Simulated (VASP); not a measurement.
OSZICAR of a VASP run on CsPbBr₃ (space group Pm-3m):

OSZICAR:
```
       N       E                     dE             d eps       ncg     rms          rms(c)
DAV:   1     0.326163666498E+03    0.32616E+03   -0.14572E+04   208   0.101E+03
DAV:   2     0.157365719027E+02   -0.31043E+03   -0.30615E+03   260   0.289E+02
DAV:   3    -0.154426496609E+02   -0.31179E+02   -0.31041E+02   224   0.103E+02
DAV:   4    -0.165238575656E+02   -0.10812E+01   -0.10787E+01   288   0.272E+01
DAV:   5    -0.165466126529E+02   -0.22755E-01   -0.22745E-01   242   0.270E+00    0.427E+00
DAV:   6    -0.160174169670E+02    0.52920E+00   -0.10168E+00   328   0.101E+01    0.253E+00
DAV:   7    -0.159749107128E+02    0.42506E-01   -0.50111E-01   306   0.399E+00    0.103E+00
DAV:   8    -0.159836804551E+02   -0.87697E-02   -0.61244E-02   258   0.207E+00    0.179E-01
DAV:   9    -0.159834913842E+02    0.18907E-03   -0.10551E-02   300   0.800E-01    0.103E-01
DAV:  10    -0.159838194502E+02   -0.32807E-03   -0.10104E-03   236   0.198E-01    0.325E-02
DAV:  11    -0.159838933132E+02   -0.73863E-04   -0.16756E-04   232   0.953E-02    0.904E-03
DAV:  12    -0.159838946052E+02   -0.12920E-05   -0.19303E-05   284   0.456E-02    0.571E-03
DAV:  13    -0.159838943097E+02    0.29551E-06   -0.25974E-06   230   0.140E-02
   1 F= -.15983894E+02 E0= -.15983894E+02  d E =-.374244E-15
```

Task: Which electronic solver shows in the log?

Result: It is blocked Davidson (ALGO = Normal, or the opening steps of other solvers). The INCAR had ALGO = Normal.

Task: Did the electronic loop converge?

Result: Yes, the last energy change is below EDIFF. This doesn't show convergence with the cutoff (300 eV) or the k-mesh (3×3×3, Γ-centred). The run had EDIFF = 1E-6, NELM = 100 (PBE GGA, plane waves, VASP's PBE PAW potentials (set 64)).

The structure comes from a computed database's CsPbBr3 entry; how it stands against other phases isn't given here. The cell was not relaxed at this level. The run is one of a series of settings (AEXX removed, HFSCREEN removed, ISYM removed, LHFCALC removed, PRECFOCK removed against the base run), some of them coarse on purpose.
